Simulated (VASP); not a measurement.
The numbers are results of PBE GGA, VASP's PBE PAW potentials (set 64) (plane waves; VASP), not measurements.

VASP ran on this input.

**INCAR**
```
ALGO  =  Normal
EDIFF  =  1E-6
EDIFFG  =  -0.01
ENCUT  =  520
GGA  =  PE
IBRION  =  2
ISIF  =  3
ISMEAR  =  0
LASPH  =  T
LCHARG  =  F
LMAXMIX  =  4
LREAL  =  F
LWAVE  =  F
NELM  =  100
NSW  =  40
PREC  =  Accurate
SIGMA  =  0.05
SYSTEM  =  SrF2
```

File KPOINTS:
```
Regular mesh
0
G
  5 5 5
0 0 0
```

**POSCAR**
```
SrF2
1
    0.0000000000     2.9580000000     2.9580000000
    2.9580000000     0.0000000000     2.9580000000
    2.9580000000     2.9580000000     0.0000000000
Sr F
1 2
Direct
 -0.0118323191   0.0118323191   0.0287356322
  0.2500000000   0.2500000000   0.2500000000
  0.7500000000   0.7500000000   0.7500000000
```

POTCAR, in this order: Sr_sv F (PBE.64 set). Program: vasp_std.

Problem. What will the output report for the number of irreducible k-points (NKPTS), number of bands (NBANDS), largest plane-wave count, number of space-group operations, FFT grid (NGX, NGY, NGZ)?

Solution. 
```json
{
 "number of irreducible k-points (NKPTS)": "39",
 "number of bands (NBANDS)": "16",
 "largest_plane_wave_count": "1411",
 "number_of_space_group_operations": "2",
 "FFT grid (NGX, NGY, NGZ)": "32 × 32 × 32"
}
```

The compound is SrF2 in the fluorite structure. In the starting cell atoms are displaced from their ideal sites. This run relaxes it. Symmetry was kept, so distortions that lower it aren't found.
